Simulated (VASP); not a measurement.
Method: HSE06 screened hybrid, VASP's PBE PAW potentials (set 64) (plane waves; VASP 6.6.1).

VASP ran on this input.

### KPOINTS
```
kpoints
0
G
 1 1 1
```

INCAR:
```
SYSTEM = AlC31Si32
PREC = Normal; ENCUT = 400; LREAL = Auto
LASPH = .True.; ISYM = 0; NELECT = 256.0
EDIFF = 1E-5; NELM = 50; NELMIN = 4
ALGO = Normal
ISMEAR = 0; SIGMA = 0.05
GGA = PE; LHFCALC = .True.; AEXX = 0.25
HFSCREEN = 0.2; PRECFOCK = Fast
ISIF = 0
LWAVE = .False.; LCHARG = .False.
```

POSCAR:
```
AlC31Si32
8.7583310
  1.0000000497   0.0000000000   0.0000000000
  0.0000000000   1.0000000497   0.0000000000
  0.0000000000   0.0000000000   1.0000000497
Si C Al
32 31 1
Direct
  0.4993958336   0.9945124495   0.9944354060
  0.7557451944   0.2530342166   0.0021215547
  0.7557557813   0.0019612774   0.2529532567
  0.0006477800   0.0012042144   0.0011361999
  0.2450184244   0.2489401132   0.9945711586
  0.5033566480   0.5053663814   0.0020663415
  0.7540418678   0.7546378090   0.9980289999
  0.2441503274   0.9936452587   0.2493333427
  0.4386638028   0.1880177528   0.1897716558
  0.7631434376   0.5127401627   0.2306662678
  0.5027706680   0.0016883518   0.5055637100
  0.7615709517   0.2317921589   0.5111011438
  0.7537053765   0.9985473552   0.7540105611
  0.0050487464   0.5036602435   0.9980829561
  0.2515819187   0.7503226232   0.0011497851
  0.0061577219   0.2523824664   0.2523523917
  0.2523791402   0.5053745604   0.2530597413
  0.5028234705   0.7557499402   0.2523346707
  0.0044326910   0.9983289150   0.5036434307
  0.2520954177   0.2525016943   0.5055679486
  0.4822075046   0.5114933933   0.5112599294
  0.7511571734   0.7512139378   0.5008619234
  0.2513445930   0.0009731854   0.7506712302
  0.5028493696   0.2523555843   0.7555378212
  0.7511734749   0.5007994252   0.7511444214
  0.9997330202   0.7493466023   0.2494683181
  0.0014851098   0.5007629827   0.5008753696
  0.2486334175   0.7540776220   0.5037504747
  0.9994687937   0.2494919313   0.7493131972
  0.2489889581   0.5032666935   0.7540273230
  0.4998640025   0.7491487978   0.7493388308
  0.0011851060   0.7507507118   0.7507233228
  0.6313652529   0.1230891680   0.1231889111
  0.8884440713   0.3765355666   0.1231414784
  0.8878493242   0.1234596254   0.3763709917
  0.1245811290   0.1257667034   0.1260049456
  0.3737605344   0.3809170391   0.1234672856
  0.6269227984   0.6379849273   0.1230511374
  0.8772884686   0.8765606566   0.1258227873
  0.3719794012   0.1216344394   0.3814080048
  0.8758639439   0.6255212850   0.3756176904
  0.6265475411   0.1234791346   0.6370693616
  0.8754404414   0.3755279615   0.6251060312
  0.8770239055   0.1258451346   0.8764876252
  0.1270309224   0.6268946483   0.1258297233
  0.3762449686   0.8741627909   0.1259553062
  0.1305843560   0.3776983981   0.3779193360
  0.3738042806   0.6376307770   0.3764909449
  0.6280787598   0.8802844217   0.3779133311
  0.1265717156   0.1256200383   0.6271819698
  0.3740565414   0.3761786424   0.6370873268
  0.6259947041   0.6251781621   0.6251757872
  0.8766339555   0.8753363380   0.6264010916
  0.3763529053   0.1259063427   0.8741447291
  0.6281701575   0.3778139333   0.8802472421
  0.8768015252   0.6263957607   0.8752488543
  0.1207917664   0.8704039659   0.3774237972
  0.1257449429   0.6261415954   0.6264308816
  0.3759608660   0.8761910481   0.6272193919
  0.1214016902   0.3770138066   0.8706831398
  0.3761733376   0.6267032148   0.8765033357
  0.6274165153   0.8709740581   0.8706332369
  0.1260029659   0.8756118963   0.8759531031
  0.5919635885   0.3420427076   0.3387735367
```

POTCAR, in this order: Si C Al (PBE.64 set). Program: vasp_gam. Read from the step before: WAVECAR.

The run wrote:

OUTCAR:
```
 ion  position               nearest neighbor table
   1  0.499  0.995  0.994-  54 1.90  46 1.90  62 1.90  33 1.97   9 2.47  31 3.04  23 3.05  15 3.05
                             7 3.06  13 3.07  18 3.08  24 3.08
   2  0.756  0.253  0.002-  44 1.89  55 1.89  33 1.90  34 1.91  10 3.03  29 3.08   4 3.08  25 3.09
                            24 3.09  14 3.10  16 3.10   3 3.11  13 3.11   6 3.13
   3  0.756  0.002  0.253-  39 1.89  49 1.89  33 1.90  35 1.91  12 3.03  26 3.08   4 3.08  22 3.09
                            18 3.09  19 3.09  16 3.10   2 3.11   7 3.11  11 3.13
   4  0.001  0.001  0.001-  39 1.88  44 1.89  36 1.89  63 1.90   8 3.05   5 3.05   7 3.05  13 3.06
                             3 3.08   2 3.08  29 3.10  26 3.10  32 3.10  23 3.10  15 3.11  16 3.11
   5  0.245  0.249  0.995-  54 1.90  36 1.90  60 1.90  37 1.97   9 2.47  29 3.04  23 3.05   4 3.05
                            14 3.07  30 3.07  16 3.08  24 3.08
   6  0.503  0.505  0.002-  61 1.89  55 1.89  37 1.90  38 1.91  10 3.03  31 3.08  15 3.08  25 3.09
                            24 3.09   7 3.10  18 3.10  17 3.11  30 3.11   2 3.13
   7  0.754  0.755  0.998-  38 1.87  62 1.87  39 1.89  56 1.89  10 2.94  13 3.02   4 3.05  32 3.06
                             1 3.06  26 3.08   6 3.10  25 3.10  14 3.11   3 3.11  31 3.11  18 3.13
   8  0.244  0.994  0.249-  57 1.89  46 1.90  36 1.90  40 1.96   9 2.46  26 3.03  15 3.04   4 3.05
                            28 3.06  19 3.06  18 3.08  16 3.08
   9  0.439  0.188  0.190-  40 1.87  33 1.87  37 1.87  64 2.31   8 2.46   1 2.47   5 2.47
  10  0.763  0.513  0.231-  34 1.87  38 1.87  41 1.89  64 2.32  26 2.94  14 2.94   7 2.94   2 3.03
                             6 3.03  18 3.12  16 3.13
  11  0.503  0.002  0.506-  59 1.89  49 1.89  40 1.90  42 1.91  12 3.03  31 3.07  23 3.08  22 3.09
                            18 3.09  13 3.09  24 3.10  20 3.11  28 3.11   3 3.13
  12  0.762  0.232  0.511-  42 1.87  35 1.88  43 1.89  64 2.33  13 2.95  19 2.95  29 2.95   3 3.03
                            11 3.03  24 3.12  16 3.12
  13  0.754  0.999  0.754-  42 1.87  62 1.87  44 1.89  53 1.89  12 2.95   7 3.02   4 3.06   1 3.07
                            32 3.07  29 3.08  11 3.09  22 3.10  19 3.10   2 3.11  31 3.12  24 3.13
  14  0.005  0.504  0.998-  34 1.87  60 1.87  45 1.89  56 1.89  10 2.94  30 3.02  15 3.05  32 3.06
                             5 3.07  26 3.08   2 3.10  25 3.10   7 3.11  17 3.11  29 3.12  16 3.13
  15  0.252  0.750  0.001-  45 1.88  61 1.89  46 1.89  63 1.90   8 3.04   1 3.05  14 3.05  30 3.06
                             6 3.08  17 3.08  31 3.10  26 3.10  32 3.10  23 3.10   4 3.11  18 3.11
  16  0.006  0.252  0.252-  34 1.88  35 1.88  36 1.88  47 1.90  27 3.08   5 3.08   8 3.08  20 3.09
                            17 3.09   2 3.10   3 3.10   4 3.11  12 3.12  10 3.13  19 3.13  14 3.13
  17  0.252  0.505  0.253-  45 1.89  47 1.89  37 1.90  48 1.91  21 3.03  26 3.08  15 3.08  27 3.09
                            16 3.09  28 3.09  18 3.10   6 3.11  14 3.11  20 3.13
  18  0.503  0.756  0.252-  38 1.88  48 1.88  46 1.88  49 1.90  22 3.08   8 3.08   1 3.08   3 3.09
                            11 3.09   6 3.10  17 3.10  15 3.11  21 3.12  10 3.12   7 3.13  28 3.13
  19  0.004  0.998  0.504-  35 1.87  57 1.88  50 1.89  53 1.89  12 2.95  28 3.03  23 3.06   8 3.06
                            32 3.06  29 3.08   3 3.09  22 3.10  13 3.10  20 3.11  26 3.12  16 3.13
  20  0.252  0.253  0.506-  50 1.89  47 1.89  40 1.90  51 1.91  21 3.03  29 3.07  23 3.08  27 3.09
                            16 3.09  30 3.09  24 3.10  11 3.11  19 3.11  17 3.13
...
```

File OSZICAR:
```
       N       E                     dE             d eps       ncg     rms          rms(c)
DAV:   1    -0.532448293811E+03   -0.53245E+03   -0.10008E+01   322   0.788E+00    0.166E+01
DAV:   2    -0.532533403581E+03   -0.85110E-01   -0.31569E-01   347   0.138E+00    0.127E+01
DAV:   3    -0.532503582030E+03    0.29822E-01   -0.53565E-02   347   0.619E-01    0.796E+00
DAV:   4    -0.532499915047E+03    0.36670E-02   -0.18789E-02   363   0.301E-01    0.473E+00
DAV:   5    -0.532498258436E+03    0.16566E-02   -0.17897E-03   364   0.120E-01    0.276E+00
DAV:   6    -0.532497279993E+03    0.97844E-03   -0.19592E-03   371   0.115E-01    0.156E+00
DAV:   7    -0.532497168301E+03    0.11169E-03   -0.71359E-04   356   0.595E-02    0.885E-01
DAV:   8    -0.532497101576E+03    0.66725E-04   -0.48696E-05   331   0.238E-02    0.518E-01
DAV:   9    -0.532497073338E+03    0.28239E-04   -0.67846E-05   339   0.229E-02    0.294E-01
DAV:  10    -0.532497072236E+03    0.11015E-05   -0.22889E-05   259   0.116E-02
   1 F= -.53249707E+03 E0= -.53249707E+03  d E =-.390294E-11
```

OUTCAR:
```
------------------------ aborting loop because EDIFF is reached ----------------------------------------
  volume of cell :      671.84
      direct lattice vectors                 reciprocal lattice vectors
     8.758331436  0.000000000  0.000000000     0.114176999  0.000000000  0.000000000
     0.000000000  8.758331436  0.000000000     0.000000000  0.114176999  0.000000000
     0.000000000  0.000000000  8.758331436     0.000000000  0.000000000  0.114176999
  FREE ENERGIE OF THE ION-ELECTRON SYSTEM (eV)
  ---------------------------------------------------
  free  energy   TOTEN  =      -532.4970722363 eV

  energy  without entropy=     -532.4970722363  energy(sigma->0) =     -532.49707224

  exchange ACFDT corr.  =         0.00000000  see jH, gK, PRB 81, 115126
```
(Selected blocks of OUTCAR.)

File OUTCAR:
```
 val. band max:        8.8780072223   @ k =   0.0000   0.0000   0.0000

 cond. band min:       9.9153289173   @ k =   0.0000   0.0000   0.0000


 Fermi energy:         9.1163256256

 k-point     1 :       0.0000    0.0000    0.0000
  band No.  band energies     occupation
      1      -9.5286      2.00000
      2      -8.0760      2.00000
      3      -7.8324      2.00000
      4      -7.8284      2.00000
      5      -7.7987      2.00000
      6      -7.7940      2.00000
      7      -7.4538      2.00000
      8      -6.5014      2.00000
      9      -6.4005      2.00000
     10      -6.3950      2.00000
     11      -6.3082      2.00000
     12      -6.3049      2.00000
     13      -6.2878      2.00000
     14      -6.2669      2.00000
     15      -6.2615      2.00000
     16      -6.2081      2.00000
     17      -6.1778      2.00000
     18      -6.1774      2.00000
     19      -5.8562      2.00000
     20      -5.7182      2.00000
     21      -5.7172      2.00000
     22      -5.7160      2.00000
     23      -4.9371      2.00000
     24      -4.1910      2.00000
     25      -4.1907      2.00000
     26      -4.0609      2.00000
     27      -3.9654      2.00000
     28      -3.9638      2.00000
     29      -3.9248      2.00000
     30      -3.9206      2.00000
     31      -3.8963      2.00000
     32      -2.3345      2.00000
     33      -1.8061      2.00000
     34      -1.8059      2.00000
     35      -1.7821      2.00000
     36      -1.1331      2.00000
     37      -1.1311      2.00000
     38      -1.0682      2.00000
     39      -0.5810      2.00000
     40      -0.3741      2.00000
     41      -0.3694      2.00000
     42      -0.3106      2.00000
     43      -0.2273      2.00000
     44      -0.1157      2.00000
     45      -0.1149      2.00000
     46       0.3588      2.00000
     47       0.6958      2.00000
     48       0.7019      2.00000
     49       0.8707      2.00000
     50       0.8745      2.00000
     51       0.9120      2.00000
...
```

This is a single-point run: its electronic loop converged, and the atoms were held fixed, not relaxed with HSE06.  The cell is charged, with a uniform compensating background. The supercell is sampled at Γ alone, which is coarse: total energies, pressure and levels can be off, energies of defects by several tenths of an eV.

The cell is a supercell with a defect, built from SiC (zinc blende): Al_C, charge -1. The cell's shape comes from a PBE relaxation. The run is not spin-polarised, so no state with unpaired spins was tried.
